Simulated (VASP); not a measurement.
Calculation: LDA (Ceperley-Alder, Perdew-Zunger), VASP's LDA PAW potentials (set 64) (plane waves; VASP 6.6.1).

Input for VASP

File KPOINTS:
```
k-points along high-symmetry lines
10
Line-mode
Reciprocal
  0.000000   0.000000   0.000000 ! GAMMA
  0.500000   0.000000   0.500000 ! Y

  0.500000   0.000000   0.500000 ! Y
  1.000000   0.500000   0.500000 ! T

  1.000000   0.500000   0.500000 ! T
  0.500000   0.500000   0.000000 ! Z

  0.500000   0.500000   0.000000 ! Z
  0.000000   0.000000   0.000000 ! GAMMA

  0.000000   0.000000   0.000000 ! GAMMA
  0.000000   0.412745   0.412745 ! SIGMA_0

  1.000000   0.587255   0.587255 ! U_0
  1.000000   0.500000   0.500000 ! T

  0.500000   0.000000   0.500000 ! Y
  0.500000   0.244355   0.744355 ! C_0

  0.500000   0.755645   0.255645 ! A_0
  0.500000   0.500000   0.000000 ! Z

  0.000000   0.000000   0.000000 ! GAMMA
  0.500000   0.500000   0.500000 ! L
```

**INCAR**
```
# general
SYSTEM   =  TiSi2
PREC     =  Accurate
ENCUT    =  400
LREAL    =  .False.   # projection in real space or not
LASPH    =  .True.   # aspherical one-centre terms
ICHARG   =  11

# electronic loop
EDIFF    =  1E-7   # SCF stop (eV)
NELM     =  100
ALGO     =  Normal
LMAXMIX  =  4   # l cut-off of mixed one-centre charges

# smearing
ISMEAR   =  0   # Gaussian
SIGMA    =  0.05

# output
LWAVE    =  .False.
LCHARG   =  .False.
LORBIT   =  11   # lm-projected
```

**POSCAR**
```
TiSi2
1
    0.0000000000     4.0655213094     4.2168376284
    2.3636944568     0.0000000000     4.2168376284
    2.3636944568     4.0655213094     0.0000000000
Ti Si
2 4
Direct
  0.5000000000   0.5000000000   0.5000000000
  0.7500000000   0.7500000000   0.7500000000
  0.8355429453   0.1644570547   0.8355429453
  0.1644570547   0.8355429453   0.1644570547
  0.4144570547   0.0855429453   0.4144570547
  0.0855429453   0.4144570547   0.0855429453
```

POTCAR, in this order: Ti_sv Si (LDA.64 set). Program: vasp_std. Read from the step before: CHGCAR.

Output of the run:

### OSZICAR
```
       N       E                     dE             d eps       ncg     rms          rms(c)
DAV:   1     0.345937704533E+03    0.34594E+03   -0.17278E+04  4320   0.151E+03
DAV:   2     0.663007497771E+00   -0.34527E+03   -0.34218E+03  4352   0.449E+02
DAV:   3    -0.424119267089E+02   -0.43075E+02   -0.42285E+02  7912   0.127E+02
DAV:   4    -0.453405223971E+02   -0.29286E+01   -0.29258E+01  5720   0.311E+01
DAV:   5    -0.455432788912E+02   -0.20276E+00   -0.20275E+00  6960   0.677E+00
DAV:   6    -0.455453171711E+02   -0.20383E-02   -0.20382E-02  5736   0.805E-01
DAV:   7    -0.455453858502E+02   -0.68679E-04   -0.68680E-04  6952   0.128E-01
DAV:   8    -0.455453867887E+02   -0.93848E-06   -0.93840E-06  5872   0.141E-02
DAV:   9    -0.455453868239E+02   -0.35260E-07   -0.34995E-07  6200   0.244E-03
   1 F= -.45545387E+02 E0= -.45544587E+02  d E =-.159985E-02
```

File OUTCAR:
```
 val. band max:       10.2988610902   @ k =   0.0000   0.2293   0.2293

 cond. band min:      10.3255543025   @ k =   1.0000   0.5679   0.5679



 k-point     1 :       0.0000    0.0000    0.0000
  band No.  band energies     occupation
      1     -44.9371      2.00000
      2     -44.9011      2.00000
      3     -21.7439      2.00000
      4     -21.7239      2.00000
      5     -21.6374      2.00000
      6     -21.6202      2.00000
      7     -21.5944      2.00000
      8     -21.5908      2.00000
      9      -2.2220      2.00000
     10       3.6882      2.00000
     11       4.8195      2.00000
     12       5.0312      2.00000
     13       5.4456      2.00000
     14       6.6485      2.00000
     15       6.7794      2.00000
     16       7.9805      2.00000
     17       8.1962      2.00000
     18       8.5288      2.00000
     19       8.7849      2.00000
     20       9.1333      2.00000
     21       9.5328      2.00000
     22      12.6054      0.00000
     23      13.7589      0.00000
     24      14.0662      0.00000

 k-point     2 :       0.0556    0.0000    0.0556
  band No.  band energies     occupation
      1     -44.9368      2.00000
      2     -44.9015      2.00000
      3     -21.7435      2.00000
      4     -21.7230      2.00000
      5     -21.6394      2.00000
      6     -21.6197      2.00000
      7     -21.5935      2.00000
      8     -21.5920      2.00000
      9      -2.1946      2.00000
     10       3.6291      2.00000
     11       4.5069      2.00000
     12       5.0400      2.00000
     13       5.8585      2.00000
     14       6.6300      2.00000
     15       6.6725      2.00000
     16       7.9795      2.00000
     17       8.3113      2.00000
     18       8.5507      2.00000
     19       8.8077      2.00000
     20       9.0782      2.00000
     21       9.5028      2.00000
     22      12.5721      0.00000
     23      13.7671      0.00000
     24      14.0326      0.00000

...
```

TiSi2 is a metal here: its 40 electrons would fill 20 bands, yet band 21 is occupied at Γ. The "val. band max" and "cond. band min" lines only give the highest filled and lowest empty levels among the sampled k-points, so their difference is no band gap.

The density is held fixed in this step, so its total energy and stress have no physical meaning.

The structure comes from a computed database's TiSi2 entry (Fddd); how it stands against other phases isn't given here. It was relaxed first.
